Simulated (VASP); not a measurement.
VASP runs on Nb2O5 (space group C2/m) share one base input (PBEsol GGA, plane waves, VASP's PBE PAW potentials (set 64)) and change the settings named in each case.

POSCAR:
```
Nb2O5
1
    6.5362640000    -1.9390570000     0.0000000000
    6.5362640000     1.9390570000     0.0000000000
   -0.0591380000     0.0000000000     4.0382800000
Nb O
2 5
Direct
  0.8534800000   0.8534800000   0.9319400000
  0.1465200000   0.1465200000   0.0680600000
  0.8509600000   0.8509600000   0.4843700000
  0.1490400000   0.1490400000   0.5156300000
  0.0000000000   0.0000000000   0.0000000000
  0.6851000000   0.6851000000   0.0054300000
  0.3149000000   0.3149000000   0.9945700000
```

KPOINTS:
```
Automatic mesh
0
Gamma
5 5 4
0 0 0
```

### INCAR
```
ENCUT = 400   # plane-wave cut-off (eV)
PREC = Accurate
SIGMA = 0.05
SYSTEM = Nb2O5
LWAVE = .False.
LREAL = .False.   # projection in real space or not
LMAXMIX = 4   # l cut-off of mixed one-centre charges
EDIFF = 1E-6   # SCF stop (eV)
NELM = 100   # most electronic steps
ISIF = 2
LCHARG = .False.
LASPH = .True.   # aspherical one-centre terms
ISMEAR = -1   # Fermi-Dirac
ALGO = Normal   # blocked Davidson
GGA = PS   # PBEsol
```

POTCAR, in this order: Nb_sv O (PBE.64 set). Program: vasp_std.

| change | E(σ→0) (eV/atom) | pressure (GPa) | largest force (eV/Å) | gap on the mesh (eV) |
|---|---|---|---|---|
| base run | -9.5438 | -14.67 | 0.839 | 2.14 |
| GGA removed, POTCAR Nb_sv O (LDA.64 set) | [?] | [?] | [?] | [?] |
| GGA_COMPAT = .FALSE., LNONCOLLINEAR = .TRUE., LSORBIT = .TRUE., MAGMOM = 0.0 0.0 0.0 0.0 0.0 0.0 0.0 0.0 0.0 0.0 0.0 0.0 0.0 0.0 0.0 0.0 0.0 0.0 0.0 0.0 0.0, program vasp_ncl | -9.5665 | -14.67 | 0.842 | 2.13 |
| KPOINTS 2×2×2 Γ-centred mesh | -9.5112 | -14.68 | 1.420 | 2.06 |
| LDAU = .TRUE., LDAUJ = 0 0, LDAUL = 2 -1, LDAUTYPE = 2, LDAUU = 7.0 0 | -8.0608 | -7.35 | 1.506 | 2.91 |

**Question.** Complete the blanks.

**Answer.** 
- GGA removed, POTCAR Nb_sv O (LDA.64 set), E(σ→0) (eV/atom): -9.9653
- GGA removed, POTCAR Nb_sv O (LDA.64 set), pressure (GPa): -17.92
- GGA removed, POTCAR Nb_sv O (LDA.64 set), largest force (eV/Å): 0.819
- GGA removed, POTCAR Nb_sv O (LDA.64 set), gap on the mesh (eV): 2.09

Energies of different potentials or functionals have different zeros. At this cut-off the stress carries a Pulay error, which pulls relaxed volumes low.

The structure comes from a computed database's Nb2O5 entry; how it stands against other phases isn't given here. The cell was not relaxed at this level, forces remain on its atoms, and it may have been scaled.
